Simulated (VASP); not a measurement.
OSZICAR of a VASP run on ZrO2 (fluorite):

File OSZICAR:
```
       N       E                     dE             d eps       ncg     rms          rms(c)
DAV:   1     0.212307257424E+03    0.21231E+03   -0.16427E+04   928   0.178E+03
DAV:   2    -0.288875061109E+02   -0.24119E+03   -0.23863E+03  1208   0.418E+02
DAV:   3    -0.371379535606E+02   -0.82504E+01   -0.82423E+01  1352   0.804E+01
DAV:   4    -0.374007306960E+02   -0.26278E+00   -0.26274E+00  1248   0.105E+01
DAV:   5    -0.374047516945E+02   -0.40210E-02   -0.40209E-02  1296   0.117E+00    0.293E+01
DAV:   6    -0.314773086220E+02    0.59274E+01   -0.33577E+01  1000   0.467E+01    0.124E+01
DAV:   7    -0.313928489343E+02    0.84460E-01   -0.13183E+00  1304   0.962E+00    0.767E+00
DAV:   8    -0.313399224204E+02    0.52927E-01   -0.15634E-01  1200   0.409E+00    0.409E-01
DAV:   9    -0.313386369307E+02    0.12855E-02   -0.18366E-02  1216   0.955E-01    0.306E-01
DAV:  10    -0.313386411338E+02   -0.42032E-05   -0.44237E-03  1168   0.663E-01    0.155E-01
DAV:  11    -0.313386253074E+02    0.15826E-04   -0.12414E-03  1144   0.307E-01    0.116E-01
DAV:  12    -0.313385792555E+02    0.46052E-04   -0.21253E-04  1120   0.118E-01    0.606E-03
DAV:  13    -0.313385794151E+02   -0.15960E-06   -0.72019E-06  1120   0.242E-02
   1 F= -.29419980E+02 E0= -.29419980E+02  d E =-.294200E+02
```

### Question
Which electronic solver shows in the log?

### Answer
It is blocked Davidson (ALGO = Normal, or the opening steps of other solvers). The INCAR had ALGO = Normal.

### Question
Can the final energy be trusted as converged?

### Answer
The run converged. It stopped with EDIFF = 1E-6, NELM = 100, NSW = 40 and EDIFFG = -0.02 after 1 ionic step (LDA (Ceperley-Alder, Perdew-Zunger), plane waves, VASP's LDA PAW potentials (set 64)).

The compound is ZrO2 in the fluorite structure, the high-temperature cubic form, which is unstable at 0 K; the monoclinic form is the stable one at ambient pressure. This run itself is a relaxation under an external pressure of 10 GPa (PSTRESS = 100), started from a cell already relaxed at that pressure. The F line therefore gives the enthalpy, with the pV term included, and the energy itself is that of the last DAV line.
